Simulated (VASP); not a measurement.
Calculation: PBE GGA, VASP's PBE PAW potentials (set 64) (plane waves; VASP).

Input for VASP

### KPOINTS
```
K-points
0
G
  6 6 1
0 0 0
```

### POSCAR
```
TiSe2
1.0
  3.5433350000   0.0000000000   0.0000000000
 -1.7716680000   3.0686190000   0.0000000000
  0.0000000000   0.0000000000  16.9400230000
Ti Se
1 2
Cart
  0.0000000000   0.0000000000   8.4700115000
 -0.0000021050   2.0457470229   9.9400158759
  1.7716691050   1.0228719771   7.0000071241
```

**INCAR**
```
SYSTEM = TiSe2
PREC = Accurate; ENCUT = 120; LREAL = .False.
LASPH = .True.
EDIFF = 1E-6; NELM = 100; ALGO = Normal
LMAXMIX = 4
ISMEAR = 0; SIGMA = 0.136
GGA = PE
ISIF = 2
LWAVE = .False.; LCHARG = .False.
```

POTCAR, in this order: Ti_sv Se (PBE.64 set). Program: vasp_std.

Question: What will the output report for the number of irreducible k-points (NKPTS), largest plane-wave count, number of space-group operations, FFT grid (NGX, NGY, NGZ)?

Answer: 
* **number of irreducible k-points (NKPTS)**: 7
* **largest plane-wave count**: 554
* **number of space-group operations**: 12
* **FFT grid (NGX, NGY, NGZ)**: 14 × 14 × 64

The cell is a sheet with vacuum, built from a generated structure.
